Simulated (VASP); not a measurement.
Level of theory: PBE GGA, VASP's PBE PAW potentials (set 64) (plane waves; VASP).

VASP ran on this input.

**POSCAR**
```
HgSe
1
    0.0000000000     3.1347137062     3.1347137062
    3.1347137062     0.0000000000     3.1347137062
    3.1347137062     3.1347137062     0.0000000000
Hg Se
1 1
Direct
  0.0000000000   0.0000000000   0.0000000000
  0.2500000000   0.2500000000   0.2500000000
```

INCAR:
```
SYSTEM=HgSe
PREC=Accurate; ENCUT=520; LREAL=.False.
LASPH=.True.
EDIFF=1E-6; NELM=100; ALGO=Normal
LMAXMIX=6
ISMEAR=0; SIGMA=0.05
GGA=PE
LWAVE=.False.; LCHARG=.True.
```

File KPOINTS:
```
Automatic mesh
0
G
7 7 7
```

POTCAR, in this order: Hg Se (PBE.64 set). Program: vasp_std.

What VASP printed:

File OUTCAR:
```
 ion  position               nearest neighbor table
   1  0.000  0.000  0.000-   2 2.71   2 2.71   2 2.71   2 2.71
   2  0.250  0.250  0.250-   1 2.71   1 2.71   1 2.71   1 2.71
  LATTYP: Found a face centered cubic cell.
 ALAT       =     6.2694274124
 Subroutine PRICEL returns:
 Original cell was already a primitive cell.
 Subroutine GETGRP returns: Found 24 space group operations
The static configuration has the point symmetry T_d .
The dynamic configuration has the point symmetry T_d .
 Subroutine INISYM returns: Found 24 space group operations
 Subroutine IBZKPT returns following result:
 Found     20 irreducible k-points:

 Following reciprocal coordinates:
            Coordinates               Weight
  0.000000  0.000000  0.000000      1.000000
  0.142857  0.000000  0.000000      8.000000
  0.285714  0.000000  0.000000      8.000000
  0.428571  0.000000  0.000000      8.000000
  0.142857  0.142857  0.000000      6.000000
  0.285714  0.142857  0.000000     24.000000
  0.428571  0.142857  0.000000     24.000000
 -0.428571  0.142857  0.000000     24.000000
 -0.285714  0.142857  0.000000     24.000000
 -0.142857  0.142857  0.000000     12.000000
  0.285714  0.285714  0.000000      6.000000
  0.428571  0.285714  0.000000     24.000000
 -0.428571  0.285714  0.000000     24.000000
 -0.285714  0.285714  0.000000     12.000000
  0.428571  0.428571  0.000000      6.000000
 -0.428571  0.428571  0.000000     12.000000
  0.428571  0.285714  0.142857     24.000000
 -0.428571  0.285714  0.142857     48.000000
 -0.428571  0.428571  0.142857     24.000000
 -0.285714  0.428571  0.142857     24.000000
   k-points           NKPTS =     20   k-points in BZ     NKDIM =     20   number of bands    NBANDS=     13
   number of dos      NEDOS =    301   number of ions     NIONS =      2
   total plane-waves  NPLWV =  46656
   dimension x,y,z NGX =    36 NGY =   36 NGZ =   36
   dimension x,y,z NGXF=    72 NGYF=   72 NGZF=   72
   ions per type =               1   1
   PREC   = accura    normal or accurate (medium, high low for compatibility)
   ISTART =      0    job   : 0-new  1-cont  2-samecut
   ICHARG =      2    charge: 1-file 2-atom 10-const
   ISPIN  =      1    spin polarized calculation?
   LNONCOLLINEAR =      F non collinear calculations
   LSORBIT =      F    spin-orbit coupling
   INIWAV =      1    electr: 0-lowe 1-rand  2-diag
   ENCUT  =  520.0 eV  38.22 Ry    6.18 a.u.   8.24  8.24  8.24*2*pi/ulx,y,z
   NELM   =    100;   NELMIN=  2; NELMDL= -5     # of ELM steps
   EDIFF  = 0.1E-05   stopping-criterion for ELM
   LREAL  =      F    real-space projection
   NLSPLINE    = F    spline interpolate recip. space projectors
   LMAXMIX     =    6 max onsite mixed and CHGCAR
   VOSKOWN=      0    Vosko Wilk Nusair interpolation
   EDIFFG = 0.1E-04   stopping-criterion for IOM
   NSW    =      0    number of steps for IOM
   NBLOCK =      1;   KBLOCK =      1    inner block; outer block
   IBRION =     -1    ionic relax: 0-MD 1-quasi-New 2-CG
   NFREE  =      0    steps in history (QN), initial steepest desc. (CG)
   ISIF   =      2    stress and relaxation
   ISYM   =      2    0-nonsym 1-usesym 2-fastsym
   TEIN   =    0.0    initial temperature
   TEBEG  =    0.0;   TEEND  =   0.0 temperature during run
   SMASS  =  -3.00    Nose mass-parameter (am)
   PSTRESS=    0.0 pullay stress
   NELECT =      18.0000    total number of electrons
   EFERMI =   0.00;   METHOD = LEGACY
   ISMEAR =     0;   SIGMA  =   0.05  broadening in eV -4-tet -1-fermi 0-gaus
   IALGO  =     38    algorithm
   LDIAG  =      T    sub-space diagonalisation (order eigenvalues)
   IMIX   =      4    mixing-type and parameters
     AMIX     =   0.40;   BMIX     =  1.00
     AMIX_MAG =   1.60;   BMIX_MAG =  1.00
...
```

File OSZICAR:
```
       N       E                     dE             d eps       ncg     rms          rms(c)
DAV:   1     0.113856749889E+03    0.11386E+03   -0.84048E+03   520   0.121E+03
DAV:   2     0.744090567689E+00   -0.11311E+03   -0.10730E+03   580   0.278E+02
DAV:   3    -0.436082476321E+01   -0.51049E+01   -0.50864E+01   625   0.601E+01
DAV:   4    -0.439224464279E+01   -0.31420E-01   -0.31409E-01   570   0.471E+00
DAV:   5    -0.439243319952E+01   -0.18856E-03   -0.18856E-03   605   0.347E-01    0.675E+00
DAV:   6    -0.409556771198E+01    0.29687E+00   -0.62837E-01   767   0.118E+01    0.538E+00
DAV:   7    -0.408742537015E+01    0.81423E-02   -0.11892E-01   540   0.281E+00    0.253E+00
DAV:   8    -0.408679050566E+01    0.63486E-03   -0.13886E-02   565   0.167E+00    0.197E-01
DAV:   9    -0.408664101744E+01    0.14949E-03   -0.20614E-03   600   0.696E-01    0.719E-02
DAV:  10    -0.408664548214E+01   -0.44647E-05   -0.19646E-04   545   0.200E-01    0.330E-02
DAV:  11    -0.408666305747E+01   -0.17575E-04   -0.54312E-05   545   0.846E-02    0.123E-02
DAV:  12    -0.408666075390E+01    0.23036E-05   -0.11617E-05   578   0.505E-02    0.511E-03
DAV:  13    -0.408666105279E+01   -0.29889E-06   -0.17479E-06   485   0.893E-03
   1 F= -.40866611E+01 E0= -.40865486E+01  d E =-.224874E-03
```

OUTCAR:
```
------------------------ aborting loop because EDIFF is reached ----------------------------------------
  FORCE on cell =-STRESS in cart. coord.  units (eV):
  Direction    XX          YY          ZZ          XY          YZ          ZX
  --------------------------------------------------------------------------------------
  Total        0.0059135      0.0059135      0.0059135     -0.0000000      0.0000000     -0.0000000
  in kB        0.1537912      0.1537912      0.1537912     -0.0000000      0.0000000     -0.0000000
  external PRESSURE =       0.1537912 kB  Pullay stress =       0.0000000 kB
  volume of cell :       61.61
      direct lattice vectors                 reciprocal lattice vectors
     0.000000000  3.134713706  3.134713706    -0.159504199  0.159504199  0.159504199
     3.134713706  0.000000000  3.134713706     0.159504199 -0.159504199  0.159504199
     3.134713706  3.134713706  0.000000000     0.159504199  0.159504199 -0.159504199
  FREE ENERGIE OF THE ION-ELECTRON SYSTEM (eV)
  ---------------------------------------------------
  free  energy   TOTEN  =        -4.0866610528 eV

  energy  without entropy=       -4.0864361788  energy(sigma->0) =       -4.08654862
```
(Selected blocks of OUTCAR.)

The compound is HgSe in the zinc blende structure. It was relaxed first, which changed the volume by +10 %.
